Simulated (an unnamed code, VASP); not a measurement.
# CdBr2: VASP beside the unnamed code, part 2 of 2

One calculation is typed for both programs; each brings its own data sets. How far apart do they land? The cell is generated by rule, not measured, and may not be a known phase. Of the first pair: The structure shown is the start of the unnamed-code relaxation below; VASP solves that cell, so the two are compared at the walk's first step.

VASP 6.6.1 and the unnamed code.

So far: The starting structure; the unnamed code: relaxation, PBE with D3(BJ); VASP: single point, PBE with D3(BJ), start cell, pair 1.

## 3. VASP: single point, PBE with D3(BJ), start cell, pair 1 (continued)

Level of this step: VASP Kohn-Sham DFT of a periodic cell, PBE with D3(BJ), VASP PAW PBE potentials, recommended; plane waves and PAW (Br, Cd); invented cell (VASP).

Numbers of over 12 decimals in the logs are rounded to 6 here.

OUTCAR, selected parts (step 3):

```text
 ion  position               nearest neighbor table
   1  0.333  0.667  0.000-   3 2.78   3 2.78   3 2.78
   2  0.667  0.333  0.494-   3 2.78   3 2.78   3 2.78
   3  0.000  0.000  0.247-   2 2.78   1 2.78   2 2.78   1 2.78   2 2.78   1 2.78

----------------------------------------------------------------------------------------

  volume of cell :      86.8797

  direct lattice vectors                    reciprocal lattice vectors
     4.000000000  0.000000000  0.000000000     0.250000000  0.144337567  0.000000000
    -2.000000000  3.464101615  0.000000000     0.000000000  0.288675135  0.000000000
     0.000000000  0.000000000  6.270000000     0.000000000  0.000000000  0.159489633

 Following reciprocal coordinates:
            Coordinates               Weight
  0.000000  0.000000  0.000000      1.000000
  0.125000  0.000000  0.000000      6.000000
  0.250000  0.000000  0.000000      6.000000
  0.375000  0.000000  0.000000      6.000000
  0.500000  0.000000  0.000000      3.000000
  0.125000  0.125000  0.000000      6.000000
  0.250000  0.125000  0.000000     12.000000
  0.375000  0.125000  0.000000     12.000000
  0.250000  0.250000  0.000000      6.000000
  0.375000  0.250000  0.000000      6.000000
  0.000000  0.000000  0.250000      2.000000
  0.125000  0.000000  0.250000      6.000000
  0.000000  0.125000  0.250000      6.000000
[...]
17       8.6128      0.00000
     18       8.7576      0.00000
     19       9.5953      0.00000
     20      10.0566      0.00000

 k-point    15 :       0.0000    0.2500    0.2500
  band No.  band energies     occupation
      1     -13.7461      2.00000
      2     -13.4542      2.00000
      3      -7.1289      2.00000
      4      -7.0691      2.00000
      5      -6.9385      2.00000
      6      -6.9070      2.00000
      7      -6.8626      2.00000
      8      -3.3764      2.00000
      9      -2.2777      2.00000
     10      -1.5128      2.00000
     11      -1.2829      2.00000
     12      -0.3684      2.00000
     13      -0.2885      2.00000
     14       4.2006      0.00000
     15       5.8362      0.00000
     16       7.4368      0.00000
     17       8.3009      0.00000
     18       8.4502      0.00000
     19       9.6690      0.00000
     20      10.7312      0.00000

 k-point    16 :       0.3750    0.0000    0.2500
  band No.  band energies     occupation
      1     -13.5987      2.00000
      2     -13.4137      2.00000
      3      -7.1181      2.00000
      4      -7.0551      2.00000
      5      -6.9153      2.00000
      6      -6.8196      2.00000
      7      -6.8147      2.00000
      8      -3.7567      2.00000
      9      -2.5780      2.00000
     10      -1.6088      2.00000
     11      -1.5211      2.00000
     12      -0.7089      2.00000
     13      -0.4300      2.00000
     14       3.5578      0.00000
     15       6.1739      0.00000
     16       8.2845      0.00000
     17       8.5794      0.00000
     18       8.6986      0.00000
     19       9.2395      0.00000
     20      10.6006      0.00000

 k-point    17 :       0.0000    0.3750    0.2500
  band No.  band energies     occupation
      1     -13.5636      2.00000
      2     -13.4523      2.00000
      3      -7.1168      2.00000
      4      -7.0460      2.00000
      5      -6.9001      2.00000
      6      -6.8167      2.00000
      7      -6.8149      2.00000
      8      -3.5737      2.00000
      9      -2.9382      2.00000
     10      -1.7810      2.00000
     11      -1.5690      2.00000
     12      -0.3647      2.00000
     13      -0.3561      2.00000
     14       3.9417      0.00000
     15       5.7666      0.00000
     16       7.8627      0.00000
     17       8.0438      0.00000
     18       8.4215      0.00000
     19      10.0537      0.00000
     20      11.1169      0.00000

 [... further k-points ...]

------------------------ aborting loop because EDIFF is reached ----------------------------------------

 Edisp (eV)   -0.82621

 E8    (eV) :    -0.3430

  FORCE on cell =-STRESS in cart. coord.  units (eV):
  Direction    XX          YY          ZZ          XY          YZ          ZX
  --------------------------------------------------------------------------------------
  augment    19.84653    19.84652    19.68346    -0.00001     0.00000    -0.00000
  -------------------------------------------------------------------------------------
  Total       0.38838     0.38838     0.50402    -0.00000     0.00000     0.00000
  in kB       7.16216     7.16216     9.29476    -0.00000     0.00000     0.00000
  external pressure =        7.87 kB  Pullay stress =        0.00 kB

 VOLUME and BASIS-vectors are now :
 -----------------------------------------------------------------------------
  energy-cutoff  :      520.00
  volume of cell :       86.88
      direct lattice vectors                 reciprocal lattice vectors
     4.000000000  0.000000000  0.000000000     0.250000000  0.144337567  0.000000000
    -2.000000000  3.464101615  0.000000000     0.000000000  0.288675135  0.000000000
     0.000000000  0.000000000  6.270000000     0.000000000  0.000000000  0.159489633

 POSITION                                       TOTAL-FORCE (eV/Angst)
 -----------------------------------------------------------------------------------
     -0.00000      2.30940      0.00000        -0.000000     -0.000000     -0.186997
      2.00000      1.15470      3.10000         0.000000      0.000000      0.186997
      0.00000      0.00000      1.55000         0.000000      0.000000      0.000000
 -----------------------------------------------------------------------------------
    total drift:                                0.000000     -0.000000      0.000059

  FREE ENERGIE OF THE ION-ELECTRON SYSTEM (eV)
  ---------------------------------------------------
  free  energy   TOTEN  =        -7.4369103032 eV

  energy  without entropy=       -7.4369103032  energy(sigma->0) =       -7.43691030

[... 7 further parts left out ...]
```

The run ends at a pressure of 0.79 GPa, with forces up to 0.19 eV/Å.

## 4. Comparison

Known differences besides the potentials themselves: fixed occupations in the unnamed code, narrow Gaussian smearing in VASP; the data sets hold 34 valence electrons in the unnamed code (on its default PAW (the set named soft_2) files) and 26 in VASP; the cutoff is 420 eV in the unnamed code and 520 eV in VASP. Total energies have different zeros and are not compared.

Forces (eV/Å; atoms numbered as in POSCAR):

```csv
atom,"unnamed code x, y, z","VASP x, y, z"
Br1,"0.000, 0.000, -0.153","0.000, 0.000, -0.187"
Br2,"0.000, 0.000, 0.153","0.000, 0.000, 0.187"
Cd3,"0.000, 0.000, 0.000","0.000, 0.000, 0.000"
```

The forces differ by 16 meV/Å r.m.s., which is 18.3 % of the r.m.s. force of 0.088 eV/Å (both taken over all components).

## 5. The unnamed code: relaxation, PBE with D3(BJ)

This run makes the geometry at which the two programs are then compared.

The structure compared here is the end of the unnamed-code relaxation.

This is the run of step 2 again, met here at its other cell.

## 6. VASP: single point, PBE with D3(BJ), cell relaxed in part, pair 2

The same cell, functional and mesh now go to VASP, with its own data sets.

The input, INCAR:

```
SYSTEM = CdBr2
PREC = Accurate
ENCUT = 520
EDIFF = 1E-6
ISMEAR = 0
SIGMA = 0.01
LREAL = .FALSE.
LASPH = .TRUE.
NELM = 100
ALGO = Normal
ISIF = 2
LWAVE = .FALSE.
LCHARG = .TRUE.
GGA = PE
IVDW = 12
LELF = .TRUE.
LVHAR = .TRUE.
NBANDS = 20
```

The input, POSCAR:

```
CdBr2
1.0
    4.0000000000      0.0000000000      0.0000000000
   -2.0000000000      3.4641016151      0.0000000000
    0.0000000000      0.0000000000      6.2695442332
Br Cd
2 1
Direct
    0.3333333333      0.6666666667     -0.0040381244
    0.6666666667      0.3333333333      0.4984559872
    0.0000000000      0.0000000000      0.2472089314
```

The input, KPOINTS:

```
Automatic mesh
0
G
  8 8 4
  0 0 0
```

Potentials, in the order of the species: Br and Cd (PBE family, release 64).

Started as:

```bash
mpirun -np 1 vasp_std > vasp.out
```

Output:

```text
[... set-up lines as in an earlier step ...]
 entering main loop
N       E                     dE             d eps       ncg     rms          rms(c)
DAV:   1     0.174617327492E+03    0.17462E+03   -0.12269E+04  1400   0.115E+03
DAV:   2     0.400764589457E+01   -0.17061E+03   -0.16487E+03  1656   0.269E+02
DAV:   3    -0.700454690263E+01   -0.11012E+02   -0.10970E+02  1672   0.682E+01
DAV:   4    -0.709475730266E+01   -0.90210E-01   -0.90193E-01  1568   0.646E+00
[...]
DAV:  11    -0.661584631553E+01   -0.15869E-04   -0.51931E-05  1604   0.696E-02    0.224E-02
DAV:  12    -0.661585078940E+01   -0.44739E-05   -0.97545E-06  1520   0.239E-02    0.669E-03
DAV:  13    -0.661585057059E+01    0.21881E-06   -0.20692E-06  1528   0.150E-02
   1 F= -.74423667E+01 E0= -.74423667E+01  d E =-.441033E-60
```

Parts of OUTCAR (step 6):

```text
 Edisp (eV)   -0.82652

 POSITION                                       TOTAL-FORCE (eV/Angst)
 -----------------------------------------------------------------------------------
     -0.00000      2.30940      6.24423         0.000000     -0.000000     -0.030814
      2.00000      1.15470      3.12509        -0.000000      0.000000      0.030814
      0.00000      0.00000      1.54989         0.000000      0.000000      0.000000
 -----------------------------------------------------------------------------------
    total drift:                               -0.000000     -0.000000      0.000018

  FREE ENERGIE OF THE ION-ELECTRON SYSTEM (eV)
  ---------------------------------------------------
  free  energy   TOTEN  =        -7.4423666582 eV

  energy  without entropy=       -7.4423666582  energy(sigma->0) =       -7.44236666
```

The run ends at a pressure of 0.21 GPa, with forces up to 0.031 eV/Å.

## 7. Side by side

What differs besides the data sets and the points named for the pairs above, as far as they apply: the data sets hold 34 valence electrons in the unnamed code (on its default PAW (the set named soft_2) files) and 26 in VASP; the unnamed code's pressure holds a Pulay correction, VASP's none. Total energies have different zeros and are not compared.

Both answers:

```csv
quantity,unnamed code,VASP,difference
pressure (GPa),-0.01,0.21,-0.22
gap on the k mesh (eV),2.811,2.805,+0.006
```

The largest component of a force difference here is 33 meV/Å. A gap on the mesh is an upper bound, since the band edges may lie between its points.

## 8. Results

| Quantity | Value |
| --- | --- |
| r.m.s. force difference (single point, PBE with D3(BJ), start cell, pair 1) | 16 meV/Å |
| r.m.s. force difference (single point, PBE with D3(BJ), cell relaxed in part, pair 2) | 15 meV/Å |

What this shows: The r.m.s. force difference is 16 meV/Å (single point, PBE with D3(BJ), start cell, pair 1), beyond the 12 meV/Å picked in this series as the mark of a large difference. The data sets hold unlike numbers of valence electrons (34 in the unnamed code and 26 in VASP), so part of the differences may come from the potentials. What causes the difference of the single point, PBE with D3(BJ), start cell, pair 1 pair stays open here. What causes the difference of the single point, PBE with D3(BJ), cell relaxed in part, pair 2 pair stays open here. How closely two codes agree says nothing of how well the functional describes the real material.

[Lines on the potential files, build, host, timing and source positions are cut from VASP's logs without a mark.]

[Logs are printed without paths, hosts, clocks, repeated set-up lines and the standing remarks that a program may print on its own settings, such as how far it seeks lower states.]

[Hosts, paths, dates, database ids (printed as entryN), source tags and the programs' standing remarks are cut or masked in the printed files.]

[VASP runs that did not converge can be left out without a line of their own.]
